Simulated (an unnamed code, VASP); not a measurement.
# Cross-check of Si27HC26 (V_C-H) between VASP and the unnamed code

One calculation is typed for both programs; each brings its own data sets. How far apart do they land? Of the first pair: The structure shown is the start of the unnamed-code relaxation below; VASP solves that cell, so the two are compared at the walk's first step.

Main program and level: unnamed code; plane waves, with VASP 6.6.1 beside it; r2SCAN.

## (1) The structure

The cell holds 54 atoms: 27 Si, 26 C and 1 H. Cell: a = 9.242 Å, b = 9.242 Å, c = 9.242 Å, α = 60.0°, β = 60.0°, γ = 60.0°. It derives from SiC (SiC (F-43m)). Nearest the centre at fractional (0.417, 0.417, 0.417): H54 at 0.14 Å, Si15 at 1.85 Å, Si23 at 1.87 Å, Si17 at 1.89 Å, Si14 at 1.91 Å, C49 at 3.04 Å, C33 at 3.05 Å, C38 at 3.05 Å. The cell carries charge +4.

Coordinates:

```cif
data_structure
_symmetry_space_group_name_H-M 'P 1'
_symmetry_Int_Tables_number 1
_cell_length_a 9.2417
_cell_length_b 9.2417
_cell_length_c 9.2417
_cell_angle_alpha 60.000
_cell_angle_beta 60.000
_cell_angle_gamma 60.000
_cell_volume 558.14
loop_
_atom_site_label
_atom_site_type_symbol
_atom_site_fract_x
_atom_site_fract_y
_atom_site_fract_z
_atom_site_occupancy
Si1 Si 0.99440 0.00181 0.00479 1
Si2 Si 0.99604 0.00349 0.33748 1
Si3 Si 0.00225 0.99412 0.66599 1
Si4 Si 0.00508 0.33561 0.99580 1
Si5 Si 0.00432 0.32781 0.33602 1
Si6 Si 0.99769 0.33008 0.67313 1
Si7 Si 0.00242 0.66015 0.00299 1
Si8 Si 0.00028 0.66935 0.33669 1
Si9 Si 0.99521 0.67183 0.66437 1
Si10 Si 0.33014 0.99568 0.00460 1
Si11 Si 0.33257 0.00488 0.32769 1
Si12 Si 0.33503 0.00402 0.66040 1
Si13 Si 0.33531 0.33684 0.99356 1
Si14 Si 0.33568 0.32681 0.33449 1
Si15 Si 0.33729 0.33084 0.66172 1
Si16 Si 0.33714 0.66316 0.00383 1
Si17 Si 0.32773 0.66652 0.33852 1
Si18 Si 0.33219 0.66683 0.67248 1
Si19 Si 0.66247 0.00090 0.99748 1
Si20 Si 0.66291 0.00324 0.32948 1
Si21 Si 0.66293 0.99627 0.66919 1
Si22 Si 0.66206 0.33079 0.00193 1
Si23 Si 0.66416 0.33975 0.33269 1
Si24 Si 0.66476 0.33000 0.67316 1
Si25 Si 0.66850 0.67041 0.00079 1
Si26 Si 0.66411 0.67247 0.32916 1
Si27 Si 0.66324 0.66502 0.66526 1
C28 C 0.08675 0.08456 0.08518 1
C29 C 0.07970 0.08129 0.42305 1
C30 C 0.07919 0.08153 0.75617 1
C31 C 0.08738 0.41137 0.08654 1
C32 C 0.08422 0.41362 0.41295 1
C33 C 0.08470 0.42070 0.74371 1
C34 C 0.08011 0.75643 0.08266 1
C35 C 0.08263 0.75444 0.41877 1
C36 C 0.07717 0.75163 0.75030 1
C37 C 0.42135 0.08049 0.07875 1
C38 C 0.42039 0.08364 0.41892 1
C39 C 0.42292 0.07920 0.74884 1
C40 C 0.41522 0.42096 0.07779 1
C41 C 0.42065 0.41578 0.75276 1
C42 C 0.41106 0.74872 0.08770 1
C43 C 0.41938 0.75248 0.41804 1
C44 C 0.41912 0.74922 0.75419 1
C45 C 0.75656 0.08033 0.08132 1
C46 C 0.74702 0.07934 0.42231 1
C47 C 0.75490 0.07796 0.75189 1
C48 C 0.75362 0.41873 0.08403 1
C49 C 0.74595 0.41847 0.41353 1
C50 C 0.75444 0.41571 0.74427 1
C51 C 0.75174 0.74634 0.07981 1
C52 C 0.74733 0.75527 0.41854 1
C53 C 0.74693 0.75449 0.75303 1
H54 H 0.40966 0.41176 0.43506 1
```

## (2) the unnamed code: relaxation, r2SCAN

The unnamed code runs on its PAW soft_1 files.

The two programs are compared at the cell with which this relaxation starts, whose forces are those of its first step.

Contents of input.yaml:

```yaml
crystal:
  lattice:
    - [0.0, 2.17829624, 2.17829624]
    - [2.17829624, 0.0, 2.17829624]
    - [2.17829624, 2.17829624, 0.0]
  atoms:
    - { symbol: Si, position: [0.0, 0.0, 0.0] }
    - { symbol: C, position: [0.25, 0.25, 0.25] }
  supercell: [3, 3, 3]
  defects:
    - { vacancy: 27 }
    - { interstitial: { symbol: H, position: [0.408371, 0.408371, 0.441553] } }
total_charge: 4
basis:
  ecutwfc: 500
  xc_grid: 2
hamiltonian:
  xc: r2scan
  pseudopotentials: { kind: paw, paw: { folder: soft_1 } }
kpoints:
  mp_grid: { grid: [2, 2, 2], shift: [0.5, 0.5, 0.5] }
magnetization:
  spin_polarized: true
  initial_magnetization: 1
  spin_locking: { lock_magnetization: hard }
scf:
  occupations: { method: fixed }
  max_iter: 100
output:
  forces: true
  charged_corrections:
    epsilon: 7.06
    static_epsilon: 10.43
    defect_position: [0.416667, 0.416667, 0.416667]
relax:
  f_tol: 0.02
  max_steps: 80
  random_displacement: { amplitude: 0.05, seed: 643 }
checkpoint:
  write: "../qp4_M1.relax.run"
  compress: false
  write_wavefunctions: true
  write_every: 100000
```

Run with:

```bash
$ dft run input.yaml --threads 4 --pin off --max-ram 7536MiB --backend cpu --events-out ev --progress --plain --runs-dir out
```

Numbers of over 12 decimals in the logs are rounded to 6 here.

The program printed:

```text
Warning: This run holds its total moment fixed (magnetization.spin_locking.lock_magnetization: hard) and mixes its density by anderson or broyden (scf.mixing.algorithm, typed or taken by auto). Slabs with a fixed moment have converged under broyden above another state at the same moment, at the default mixing steps and at smaller ones, and under scf.lower_state_search: standard, light or off a state that such a mixer [...]
Engine: dft, aarch64-unknown-linux-gnu
Pseudopotentials: kind: paw
Pseudopotential: Si, paw, valence charge 4, recommended cutoff 500 eV (meta_gga), soft_1/Si.paw
Pseudopotential: C, paw, valence charge 4, recommended cutoff 500 eV (meta_gga), soft_1/C.paw
Pseudopotential: H, paw, valence charge 1, recommended cutoff 500 eV (meta_gga), soft_1/H.paw
Functional definition: r2SCAN
  parameter k0 = 0.174
  parameter k1 = 0.065
  parameter a1 = 4.9479
  exchange = r2scan_x(k0 = k0, k1 = k1, a1 = a1)
  correlation = r2scan_c
Crystal: 54 atoms, lattice volume = 558.142 Å³
Basis set: ecut = 500 eV, 14163 PW (Γ), exchange–correlation on 144×144×144 points (8 copies of the dense FFT grid, shifted against one another)
Bands: 159, of which v1, the nominal top of the filled ones, is band 105 counted from 1 (104 counted from 0)
Symmetry: 1 space group operations
k-points: 4 of 8 (time reversal used)
Non-local potential: Si, projectors of the file, l = 0: 2, l = 1: 2, l = 2: 1
Non-local potential: C, projectors of the file, l = 0: 2, l = 1: 2, l = 2: 1
Non-local potential: H, projectors of the file, l = 0: 2, l = 1: 1
PAW form: soft (Blöchl's): semilocal exchange-correlation on the pseudo side does not see the compensation charge
PAW frozen core: Si, regenerated for the run's functional (the file was generated under x = pbe(κ = 0.804, μ = 0.219515), c = pbe(β = 0.066725))
PAW frozen core: C, regenerated for the run's functional (the file was generated under x = pbe(κ = 0.804, μ = 0.219515), c = pbe(β = 0.066725))
PAW one-centre angular grid: Si, 302 points (default); XC on 160 Gauss nodes
PAW one-centre angular grid: C, 302 points (default); XC on 219 of its mesh's 2255 points in the sphere
PAW one-centre angular grid: H, 302 points (default); XC on 160 Gauss nodes
Initial density: superposition of atomic densities (chi_scale 0.1, normalization cell)
Starting moments: Σ|m| = 1 μB on 54 of 54 sites
Initial wavefunctions: pseudopotential atomic-orbital guess
Functional: x = r2scan, c = r2scan; τ floored in thin density (d = 2e-4 eV/Å³)
SCF iter   1: F=—  HF=-23907.888351 eV  |F-HF|=—  |Δ(HF+E_count)|=         —  Δρ=7.67e-2 (↑7.67e-2 ↓7.50e-2)  dr2=1.78e2  dr2_τ=3.76e0  dr2_m=1.10e-2  M=1.000 μB ∫|m|=1.001 μB  β_m=1.20  ethr=3.10e-3  ⟨swp⟩=4.0  Hψ=4412  notcnv=0  defer=408
preconditioner: auto → Resta (q_TF=auto, 2.316 Å⁻¹)  ε∞=3.8  [insulator: Δε(μ)=0.054 eV  Ē_g=13.549 eV  n_scr=112 (ndim 8)  ℏωp=22.7 eV  f_vac=0.000  ε∞_Penn≈3.8]
spin=Collinear: Resta preconditioning applied to the charge; magnetization (m = ρ↑ − ρ↓) channel mixes plain (no charge-response kernel on spin).
SCF iter   2: F=—  HF=-23872.271502 eV  |F-HF|=—  |Δ(HF+E_count)|=    3.56e1  Δρ=4.33e-2 (↑4.33e-2 ↓4.30e-2)  dr2=5.59e1  dr2_τ=2.32e-1  dr2_m=1.64e-3  M=1.000 μB ∫|m|=1.129 μB  β_m=1.20  ethr=3.10e-3  ⟨swp⟩=3.0  Hψ=2235  notcnv=0  defer=410  κ⁻¹=1.0e0(r=1)
SCF iter   3: F=—  HF=-23861.452059 eV  |F-HF|=—  |Δ(HF+E_count)|=    1.08e1  Δρ=1.58e-2 (↑1.58e-2 ↓1.58e-2)  dr2=3.97e0  dr2_τ=1.95e-2  dr2_m=8.54e-4  M=1.000 μB ∫|m|=1.193 μB  β_m=1.20  ethr=3.10e-3  ⟨swp⟩=4.0  Hψ=2235  notcnv=0  defer=420  κ⁻¹=5.6e-2(r=2)
SCF iter   4: F=—  HF=-23861.779845 eV  |F-HF|=—  |Δ(HF+E_count)|=   3.28e-1  Δρ=1.13e-2 (↑1.13e-2 ↓1.12e-2)  dr2=1.84e0  dr2_τ=8.23e-3  dr2_m=4.29e-5  M=1.000 μB ∫|m|=1.149 μB  β_m=1.20  ethr=1.90e-3  ⟨swp⟩=2.0  Hψ=885  notcnv=0  defer=420  κ⁻¹=3.8e-3(r=3)
SCF iter   5: F=—  HF=-23862.081220 eV  |F-HF|=—  |Δ(HF+E_count)|=   3.01e-1  Δρ=1.93e-3 (↑1.93e-3 ↓1.92e-3)  dr2=2.05e-1  dr2_τ=7.23e-4  dr2_m=1.98e-4  M=1.000 μB ∫|m|=1.106 μB  β_m=1.20  ethr=8.81e-4  ⟨swp⟩=3.0  Hψ=1363  notcnv=0  defer=420  κ⁻¹=9.6e-5(r=4)
SCF iter   6: F=—  HF=-23862.065362 eV  |F-HF|=—  |Δ(HF+E_count)|=   1.59e-2  Δρ=1.63e-3 (↑1.61e-3 ↓1.63e-3)  dr2=4.18e-2  dr2_τ=2.76e-4  dr2_m=8.03e-6  M=1.000 μB ∫|m|=1.123 μB  β_m=1.20  ethr=9.81e-5  ⟨swp⟩=3.0  Hψ=1511  notcnv=0  defer=420  κ⁻¹=9.6e-5(r=5)
[...]
k-point 2 ↑: bands = [... 101 lower, 8.3419, 8.4968, 8.6515, 8.8517, 10.9444, 11.1773, 11.7504, 11.7611, ... 50 higher]
  k-point 3 ↓: bands = [... 101 lower, 8.3836, 8.5933, 8.6816, 8.9566, 10.9521, 11.1880, 11.7670, 11.7822, ... 50 higher]
--- Relaxed structure (15 steps of the walk, 12 accepted, 0 SCFs on fresh bases) ---
  F+E_penalty+E_count = -23866.12347359 eV   max|allowed force component| = 4.462e-3 eV/Å
  atoms:
    - { symbol: Si, position: [-0.000315433, 0.000196976, 0.000660044] }
    - { symbol: C, position: [0.083110, 0.083272, 0.084148] }
    - { symbol: Si, position: [0.00111111, 0.0014206, 0.333258] }
    - { symbol: C, position: [0.083186, 0.083358, 0.417756] }
    - { symbol: Si, position: [-0.00030032, 0.00014557, 0.668534] }
    - { symbol: C, position: [0.082977, 0.082617, 0.751210] }
    - { symbol: Si, position: [0.00118823, 0.332455, 0.00216063] }
    - { symbol: C, position: [0.083187, 0.416870, 0.084225] }
    - { symbol: Si, position: [0.00213068, 0.332656, 0.333316] }
    - { symbol: C, position: [0.082968, 0.417732, 0.418835] }
    - { symbol: Si, position: [-0.00143562, 0.331771, 0.668819] }
    - { symbol: C, position: [0.082126, 0.417756, 0.749163] }
    - { symbol: Si, position: [-0.00042136, 0.668291, 0.000563255] }
    - { symbol: C, position: [0.082870, 0.749947, 0.084021] }
    - { symbol: Si, position: [-0.00164297, 0.668275, 0.332417] }
    - { symbol: C, position: [0.082004, 0.748352, 0.418720] }
    - { symbol: Si, position: [-0.00150939, 0.668611, 0.669385] }
    - { symbol: C, position: [0.082629, 0.749927, 0.750985] }
    - { symbol: Si, position: [0.332234, 0.0014443, 0.00213508] }
    - { symbol: C, position: [0.416712, 0.083354, 0.084248] }
    - { symbol: Si, position: [0.332242, 0.00258015, 0.333266] }
    - { symbol: C, position: [0.417786, 0.082836, 0.418898] }
    - { symbol: Si, position: [0.331557, -0.00130544, 0.668819] }
    - { symbol: C, position: [0.417713, 0.082150, 0.749188] }
    - { symbol: Si, position: [0.332328, 0.332664, 0.00313365] }
    - { symbol: C, position: [0.417739, 0.417721, 0.084125] }
    - { symbol: Si, position: [0.326338, 0.326307, 0.327482] }
    - { symbol: Si, position: [0.320727, 0.320710, 0.704089] }
    - { symbol: C, position: [0.417671, 0.417744, 0.748695] }
    - { symbol: Si, position: [0.331384, 0.668277, -0.000560126] }
    - { symbol: C, position: [0.417641, 0.748352, 0.083115] }
    - { symbol: Si, position: [0.320371, 0.704057, 0.321490] }
    - { symbol: C, position: [0.417648, 0.747879, 0.418736] }
    - { symbol: Si, position: [0.330972, 0.668521, 0.669056] }
    - { symbol: C, position: [0.416288, 0.749444, 0.750845] }
    - { symbol: Si, position: [0.667594, 0.000120385, 0.000678214] }
    - { symbol: C, position: [0.750106, 0.082594, 0.084118] }
    - { symbol: Si, position: [0.667801, -0.00133171, 0.332570] }
    - { symbol: C, position: [0.748143, 0.082119, 0.418787] }
    - { symbol: Si, position: [0.668428, -0.00143481, 0.669479] }
    - { symbol: C, position: [0.750006, 0.082435, 0.751083] }
    - { symbol: Si, position: [0.667833, 0.331738, -0.000398302] }
    - { symbol: C, position: [0.748148, 0.417737, 0.083185] }
    - { symbol: Si, position: [0.703311, 0.320601, 0.321732] }
    - { symbol: C, position: [0.747642, 0.417745, 0.418751] }
    - { symbol: Si, position: [0.668148, 0.331208, 0.669155] }
    - { symbol: C, position: [0.749749, 0.415840, 0.750889] }
    - { symbol: Si, position: [0.668329, 0.668591, -0.000420252] }
    - { symbol: C, position: [0.749903, 0.749903, 0.083753] }
    - { symbol: Si, position: [0.668026, 0.668507, 0.332008] }
    - { symbol: C, position: [0.749679, 0.749433, 0.417473] }
    - { symbol: Si, position: [0.666457, 0.666920, 0.667468] }
    - { symbol: C, position: [0.749539, 0.749427, 0.750661] }
    - { symbol: H, position: [0.405962, 0.404592, 0.407890] }
```

Elapsed: 13 min, on 4 threads of Arm Neoverse V1, shared host; peak memory 3.2 GiB.

## (3) VASP: single point, r2SCAN, start cell, pair 1

The same cell, functional and mesh now go to VASP, with its own data sets.

Lines of VASP's logs that name or quote its potential files are left out.

Contents of INCAR:

```
SYSTEM = Si27HC26
PREC = Accurate
ENCUT = 580
EDIFF = 1E-06
NELM = 200
ISMEAR = 0
SIGMA = 0.01
LREAL = Auto
ALGO = Normal
METAGGA = R2SCAN
LASPH = .TRUE.
NELECT = 209
NBANDS = 144
ISPIN = 2
MAGMOM = 0 0 0 0 0 0 0 0 0 0 0 0 0 0 0 0 0 0 0 0 0 0 0 0 0 0 0 0.02 0.03 0.04 0.03 0.02 0.01 0.04 0.01 0.04 0.03 0.02 0.01 0.02 0.02 0.01 0.01 0.03 0.04 0.01 0.04 0.01 0.02 0.03 0.04 0.03 0.02 -0
LORBIT = 11
LWAVE = .FALSE.
LCHARG = .FALSE.
ISIF = 2
ISYM = 0
NUPDOWN = 1
GGA_COMPAT = .FALSE.
LMIXTAU = .TRUE.
KPAR = 4
```

Contents of POSCAR:

```
Si27HC26
1.0
    0.0000000000      6.5348887282      6.5348887282
    6.5348887282      0.0000000000      6.5348887282
    6.5348887282      6.5348887282      0.0000000000
Si C H
27 26 1
Direct
    0.9944025826      0.0018079114      0.0047897526
    0.9960362753      0.0034921023      0.3374757539
    0.0022548968      0.9941219351      0.6659941249
    0.0050795815      0.3356051788      0.9957966385
    0.0043172120      0.3278085655      0.3360168155
    0.9976884840      0.3300770051      0.6731312013
    0.0024203932      0.6601468180      0.0029910226
    0.0002811831      0.6693540903      0.3366881353
    0.9952136905      0.6718316382      0.6643696902
    0.3301424997      0.9956765140      0.0046039805
    0.3325706206      0.0048782774      0.3276912720
    0.3350297291      0.0040164418      0.6604032876
    0.3353052502      0.3368371814      0.9935618644
    0.3356819207      0.3268089311      0.3344884804
    0.3372891401      0.3308412874      0.6617151691
    0.3371369570      0.6631636253      0.0038345718
    0.3277349606      0.6665174697      0.3385158634
    0.3321883647      0.6668284926      0.6724836769
    0.6624720298      0.0009042235      0.9974789165
    0.6629105988      0.0032404530      0.3294801319
    0.6629332465      0.9962741523      0.6691919605
    0.6620632240      0.3307930081      0.0019317085
    0.6641630302      0.3397503144      0.3326877611
    0.6647608981      0.3299975852      0.6731633365
    0.6685005180      0.6704128689      0.0007860119
    0.6641064111      0.6724748780      0.3291622229
    0.6632382249      0.6650195865      0.6652550917
    0.0867453179      0.0845566042      0.0851786500
    0.0797048001      0.0812938096      0.4230469890
    0.0791885710      0.0815322987      0.7561699526
    0.0873790701      0.4113731101      0.0865430956
    0.0842210209      0.4136166831      0.4129461284
    0.0847041967      0.4207036438      0.7437083785
    0.0801111575      0.7564270343      0.0826574900
    0.0826252018      0.7544352636      0.4187668090
    0.0771733875      0.7516324614      0.7503037471
    0.4213475722      0.0804872924      0.0787521443
    0.4203917028      0.0836401388      0.4189194512
    0.4229239571      0.0791952276      0.7488438141
    0.4152190822      0.4209604194      0.0777896183
    0.4206492435      0.4157803006      0.7527589535
    0.4110555836      0.7487226950      0.0876998100
    0.4193769189      0.7524848095      0.4180394822
    0.4191192251      0.7492154348      0.7541919541
    0.7565631498      0.0803300594      0.0813184466
    0.7470192230      0.0793354748      0.4223149949
    0.7549020657      0.0779560328      0.7518934452
    0.7536210951      0.4187290884      0.0840288217
    0.7459452185      0.4184732309      0.4135299180
    0.7544414611      0.4157092971      0.7442686788
    0.7517408030      0.7463402520      0.0798052609
    0.7473333064      0.7552740690      0.4185422451
    0.7469306981      0.7544890518      0.7530291952
    0.4096625989      0.4117576614      0.4350628784
```

Contents of KPOINTS:

```
Points of the shifted mesh
8
Reciprocal
 0.2500000000  0.2500000000  0.2500000000 1
 0.2500000000  0.2500000000  0.7500000000 1
 0.2500000000  0.7500000000  0.2500000000 1
 0.2500000000  0.7500000000  0.7500000000 1
 0.7500000000  0.2500000000  0.2500000000 1
 0.7500000000  0.2500000000  0.7500000000 1
 0.7500000000  0.7500000000  0.2500000000 1
 0.7500000000  0.7500000000  0.7500000000 1
```

The projector-augmented-wave data sets are Si, C and H (PBE family, release 64).

Run with:

```bash
$ mpirun -np 8 vasp_std
```

The program printed:

```text
[banner, memory and clock lines left out]
running    8 mpi-ranks, on    1 nodes
[...]
|                                                                             |
|           W    W    AA    RRRRR   N    N  II  N    N   GGGG   !!!           |
|           W    W   A  A   R    R  NN   N  II  NN   N  G    G  !!!           |
|           W    W  A    A  R    R  N N  N  II  N N  N  G       !!!           |
|           W WW W  AAAAAA  RRRRR   N  N N  II  N  N N  G  GGG   !            |
|           WW  WW  A    A  R   R   N   NN  II  N   NN  G    G                |
|           W    W  A    A  R    R  N    N  II  N    N   GGGG   !!!           |
|                                                                             |
|     For optimal performance we recommend to set                             |
|       NCORE = 2 up to number-of-cores-per-socket                            |
|     NCORE specifies how many cores store one orbital (NPAR=cpu/NCORE).      |
|     This setting can greatly improve the performance of VASP for DFT.       |
[...]
DAV:   5    -0.619572953948E+03   -0.41963E-01   -0.41904E-01  5536   0.152E+00BRMIX: very serious problems
 the old and the new charge density differ
 old charge density:   213.00000 new  209.00000
BRMIX: very serious problems
 the old and the new charge density differ
 old charge density:   213.00000 new  209.00000
BRMIX: very serious problems
 the old and the new charge density differ
 old charge density:   213.00000 new  209.00000
BRMIX: very serious problems
 the old and the new charge density differ
 old charge density:   213.00000 new  209.00000
    0.466E+01
DAV:   6    -0.560605630597E+03    0.58967E+02   -0.13633E+02  5304   0.237E+01    0.262E+01
DAV:   7    -0.535299115693E+03    0.25307E+02   -0.12590E+01  5680   0.914E+00    0.108E+01
DAV:   8    -0.538748150120E+03   -0.34490E+01   -0.11688E+01  5160   0.856E+00    0.626E+00
DAV:   9    -0.540873534204E+03   -0.21254E+01   -0.28487E+00  5096   0.510E+00    0.236E+00
[...]
DAV:  19    -0.541855688185E+03    0.86644E-06   -0.13871E-05  5272   0.883E-03    0.541E-03
DAV:  20    -0.541855690543E+03   -0.23579E-05   -0.22168E-06  3600   0.515E-03    0.868E-03
DAV:  21    -0.541855690477E+03    0.65906E-07   -0.11726E-06  2688   0.331E-03
   1 F= -.54185569E+03 E0= -.54185568E+03  d E =-.174616E-04  mag=     1.0000
```

From OUTCAR (step 3):

```text
  FREE ENERGIE OF THE ION-ELECTRON SYSTEM (eV)
  ---------------------------------------------------
  free  energy   TOTEN  =      -541.8556904772 eV

  energy  without entropy=     -541.8556730156  energy(sigma->0) =     -541.85568175

 magnetization (x)
# of ion       s       p       d       tot
------------------------------------------
    1       -0.002   0.001   0.000  -0.001
    2       -0.001  -0.000   0.000  -0.001
    3       -0.002  -0.001   0.000  -0.003
    4       -0.001  -0.001   0.000  -0.001
    5       -0.001  -0.001   0.000  -0.002
    6       -0.001   0.003   0.000   0.002
    7       -0.002   0.000   0.000  -0.002
    8       -0.001   0.004   0.000   0.003
    9       -0.001   0.001   0.000  -0.000
   10       -0.000  -0.001   0.000  -0.001
   11       -0.001  -0.001   0.000  -0.001
   12       -0.001   0.001   0.000  -0.000
   13       -0.001   0.000   0.000  -0.000
[...]
--------------------------------------------------
tot          0.009   0.597   0.000   0.606
```

The cell is charged against a uniform background.

The run ends at a pressure of -12.93 GPa, with forces up to 4.5 eV/Å.

## (4) Comparison

Known differences besides the potentials themselves: VASP starts from the moments at which the unnamed code ended; VASP keeps PBE cores, the unnamed code makes them for the functional; fixed occupations in the unnamed code, narrow Gaussian smearing in VASP; the cutoff is 500 eV in the unnamed code and 580 eV in VASP (PREC = Accurate, projectors in real space). Total energies have different zeros and are not compared.

Forces on 10 of the 54 atoms, those with the largest forces and the largest differences (eV/Å; atoms numbered as in POSCAR):

```
atom         unnamed x, y, z            VASP x, y, z
Si12    1.104, 1.239, -2.095    1.107, 1.255, -2.065
Si14  -1.659, -3.231, -1.665  -1.664, -3.225, -1.648
Si15    2.950, 2.627, -2.223    2.945, 2.625, -2.251
Si16   0.751, -2.163, -0.034   0.713, -2.050, -0.011
Si17    2.248, -1.728, 3.051    2.227, -1.740, 3.042
Si23    -3.208, 2.621, 1.585    -3.225, 2.594, 1.586
Si27     0.673, 1.068, 0.897     0.647, 1.164, 0.915
 C32     1.806, 1.656, 1.262     1.835, 1.633, 1.242
 C34   -0.912, 1.084, -0.711   -0.871, 1.004, -0.740
 C45   1.295, -1.657, -1.412   1.305, -1.684, -1.438
```

The forces differ by 29 meV/Å r.m.s., which is 2.5 % of the r.m.s. force of 1.127 eV/Å (both taken over all components). Moments aren't recorded for both runs of this pair, so they may hold unlike magnetic states. The cell carries a charge of +4 e against a uniform background, so its pressure also hangs on how the neutralising background is counted, and in a defect's cell a gap may be the spacing between its levels.

## (5) the unnamed code: relaxation, r2SCAN

This run makes the geometry at which the two programs are then compared.

The structure compared here is the end of the unnamed-code relaxation.

This is the run of step 2 again, met here at its other cell.

(Part 1 of 2 ends here.)

[Lines on the potential files, build, host, timing and source positions are cut from VASP's logs without a mark.]

[Logs are printed without paths, hosts, clocks, repeated set-up lines and the standing remarks that a program may print on its own settings, such as how far it seeks lower states.]

[Hosts, paths, dates, database ids (printed as entryN), source tags and the programs' standing remarks are cut or masked in the printed files.]

[VASP runs that did not converge can be left out without a line of their own.]
